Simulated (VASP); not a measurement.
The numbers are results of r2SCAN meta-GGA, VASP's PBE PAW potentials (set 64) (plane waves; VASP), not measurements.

A VASP calculation is set up with these files.

**KPOINTS_OPT**
```
k-points along high-symmetry lines
10
Line-mode
Reciprocal
  0.000000   0.000000   0.000000 ! GAMMA
  0.000000   0.500000   0.000000 ! X

  0.000000   0.500000   0.000000 ! X
  0.500000   0.500000   0.000000 ! M

  0.500000   0.500000   0.000000 ! M
  0.000000   0.000000   0.000000 ! GAMMA

  0.000000   0.000000   0.000000 ! GAMMA
  0.500000   0.500000   0.500000 ! R

  0.500000   0.500000   0.500000 ! R
  0.000000   0.500000   0.000000 ! X

  0.500000   0.500000   0.500000 ! R
  0.500000   0.500000   0.000000 ! M
```

**INCAR**
```
SYSTEM = RbVF3
PREC = Accurate; ENCUT = 520; LREAL = .FALSE.
LASPH = .TRUE.
EDIFF = 1E-7; NELM = 100; ALGO = Normal
LMAXMIX = 4; LMIXTAU = .TRUE.
ISMEAR = -5
METAGGA = R2SCAN
ISPIN = 2
ISIF = 2
LWAVE = .FALSE.; LCHARG = .FALSE.; LORBIT = 11
NEDOS = 601
LEFG = .TRUE.
```

### KPOINTS
```
K-points
0
Gamma
 6 6 6
0 0 0
```

### POSCAR
```
RbVF3
1.0
  4.1850973239   0.0000000000   0.0000000000
  0.0000000000   4.1850973239   0.0000000000
  0.0000000000   0.0000000000   4.1850973239
Rb V F
1 1 3
Cartesian
  0.0000000000   0.0000000000   0.0000000000
  2.0925486619   2.0925486619   2.0925486619
  0.0000000000   2.0925486619   2.0925486619
  2.0925486619   0.0000000000   2.0925486619
  2.0925486619   2.0925486619   0.0000000000
```

POTCAR, in this order: Rb_sv V_sv F (PBE.64 set). Program: vasp_std. The INCAR's line for the spin-polarised start is left out here.

What VASP printed:

**OSZICAR**
```
       N       E                     dE             d eps       ncg     rms          rms(c)
DAV:   1     0.455525116607E+03    0.45553E+03   -0.25598E+04  2096   0.170E+03
DAV:   2    -0.404922513007E+02   -0.49602E+03   -0.48921E+03  2682   0.464E+02
DAV:   3    -0.664347343646E+02   -0.25942E+02   -0.25825E+02  2206   0.122E+02
DAV:   4    -0.671862698676E+02   -0.75154E+00   -0.72380E+00  3618   0.173E+01
DAV:   5    -0.671923521630E+02   -0.60823E-02   -0.59854E-02  2400   0.136E+00    0.165E+01
DAV:   6    -0.554746802389E+02    0.11718E+02   -0.18620E+01  2546   0.369E+01    0.825E+00
DAV:   7    -0.518025575920E+02    0.36721E+01   -0.22215E+00  2434   0.138E+01    0.507E+00
DAV:   8    -0.528316566445E+02   -0.10291E+01   -0.12614E+00  2340   0.985E+00    0.331E+00
DAV:   9    -0.525614782635E+02    0.27018E+00   -0.49901E-01  2148   0.664E+00    0.149E+00
DAV:  10    -0.527458066207E+02   -0.18433E+00   -0.11437E-01  2180   0.299E+00    0.578E-01
DAV:  11    -0.527453190964E+02    0.48752E-03   -0.81672E-03  2622   0.876E-01    0.193E-01
DAV:  12    -0.527511061207E+02   -0.57870E-02   -0.98950E-03  2146   0.879E-01    0.690E-02
DAV:  13    -0.527532604383E+02   -0.21543E-02   -0.16796E-03  2130   0.392E-01    0.396E-02
DAV:  14    -0.527533570520E+02   -0.96614E-04   -0.12302E-04  2518   0.100E-01    0.186E-02
DAV:  15    -0.527533924566E+02   -0.35405E-04   -0.30161E-05  2248   0.448E-02    0.972E-03
DAV:  16    -0.527533934785E+02   -0.10219E-05   -0.71231E-06  2354   0.263E-02    0.428E-03
DAV:  17    -0.527533920051E+02    0.14734E-05   -0.64303E-07  2168   0.786E-03    0.119E-03
DAV:  18    -0.527533942069E+02   -0.22018E-05   -0.29562E-07  1840   0.558E-03    0.404E-04
DAV:  19    -0.527533944727E+02   -0.26580E-06   -0.27039E-08  1304   0.173E-03    0.240E-04
DAV:  20    -0.527533944823E+02   -0.95697E-08   -0.36820E-09  1172   0.548E-04
   1 F= -.52753394E+02 E0= -.52753394E+02  d E =0.000000E+00  mag=     3.0000
       N       E                     dE             ncg
       N       E                     dE             ncg
       N       E                     dE             ncg
```

**OUTCAR**
```
------------------------ aborting loop because EDIFF is reached ----------------------------------------
  FORCE on cell =-STRESS in cart. coord.  units (eV):
  Direction    XX          YY          ZZ          XY          YZ          ZX
  --------------------------------------------------------------------------------------
  Total       -0.0329270     -0.0329270     -0.0329270      0.0000000     -0.0000000      0.0000000
  in kB       -0.7196904     -0.7196904     -0.7196904      0.0000000     -0.0000000      0.0000000
  external PRESSURE =      -0.7196904 kB  Pullay stress =       0.0000000 kB
  volume of cell :       73.30
      direct lattice vectors                 reciprocal lattice vectors
     4.185097324  0.000000000  0.000000000     0.238943069  0.000000000  0.000000000
     0.000000000  4.185097324  0.000000000     0.000000000  0.238943069  0.000000000
     0.000000000  0.000000000  4.185097324     0.000000000  0.000000000  0.238943069
 POSITION                                       TOTAL-FORCE (eV/Angst)
 -----------------------------------------------------------------------------------
      0.00000      0.00000      0.00000         0.000000      0.000000      0.000000
      2.09255      2.09255      2.09255         0.000000      0.000000      0.000000
      0.00000      2.09255      2.09255         0.000000      0.000000      0.000000
      2.09255      0.00000      2.09255         0.000000      0.000000      0.000000
      2.09255      2.09255      0.00000         0.000000      0.000000      0.000000
 -----------------------------------------------------------------------------------
    total drift:                                0.000000     -0.000000     -0.000000
  FREE ENERGIE OF THE ION-ELECTRON SYSTEM (eV)
  ---------------------------------------------------
  free  energy   TOTEN  =       -52.7533944823 eV

  energy  without entropy=      -52.7533944823  energy(sigma->0) =      -52.75339448

 total charge

# of ion       s       p       d       tot
------------------------------------------
    1        1.940   5.417   0.024   7.381
    2        2.117   6.103   3.104  11.323
    3        1.734   4.406   0.000   6.140
    4        1.734   4.406   0.000   6.140
    5        1.734   4.406   0.000   6.140
--------------------------------------------------
tot          9.258  24.739   3.128  37.124

 magnetization (x)

# of ion       s       p       d       tot
------------------------------------------
    1       -0.000  -0.000   0.002   0.001
    2        0.013   0.011   2.674   2.698
    3        0.000   0.022   0.000   0.023
    4        0.000   0.022   0.000   0.023
    5        0.000   0.022   0.000   0.023
--------------------------------------------------
tot          0.014   0.078   2.676   2.767

 Electric field gradients after diagonalization (V/A^2)
 (convention: |V_zz| > |V_xx| > |V_yy|)
----------------------------------------------------------------------
 ion       V_xx      V_yy      V_zz     asymmetry (V_yy - V_xx)/ V_zz
----------------------------------------------------------------------
   1       0.000     0.000    -0.000       0.265
   2       0.000     0.000    -0.000       0.335
   3     -38.169   -38.169    76.338       0.000
   4     -38.169   -38.169    76.338       0.000
   5     -38.169   -38.169    76.338       0.000
```
(Selected blocks of OUTCAR.)

The run has a spin-polarised start. Other spin orders were not tried in this run.

The structure comes from a computed database's RbVF3 entry (Pm-3m); how it stands against other phases isn't given here. It was relaxed first.
